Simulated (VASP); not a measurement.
Here is the system:

```
Ir
1.0
    2.73780     0.00000     0.00000
    0.00000     3.87183     0.00000
    0.00000     0.00000    31.55112
Ir
12
Direct
  0.00000   0.00000   0.26516
  0.50000   0.50000   0.30225
  0.00000   0.00000   0.34873
  0.50000   0.50000   0.39139
  0.00000   0.00000   0.43442
  0.50000   0.50000   0.47800
  0.00000   0.00000   0.52200
  0.50000   0.50000   0.56558
  0.00000   0.00000   0.60861
  0.50000   0.50000   0.65127
  0.00000   0.00000   0.69775
  0.50000   0.50000   0.73484
```

Computed with PBE GGA, VASP's PBE PAW potentials (set 64) (plane waves; VASP). Numerical set-up: PREC = Normal, 400 eV cut-off, 10×7×1 Γ-centred mesh, first-order Methfessel-Paxton smearing of 0.10 eV, potentials Ir.

Unless said otherwise, spin-orbit coupling is left out, though it shifts the bands of the heavy elements here.

Estimate the energy per atom (σ→0), band gap (on the k-mesh) with the smallest direct gap where there is one.

```
Property                                                     Value
------------------------  ----------------------------------------
band gap (on the k-mesh)  none (metal, semimetal or under 0.01 eV)
energy per atom (σ→0)                               -8.532 eV/atom
```

Only differences to runs with the same potentials and settings are physical.

The cell is a thin slab with vacuum, built from Ir (fcc): (110) face.
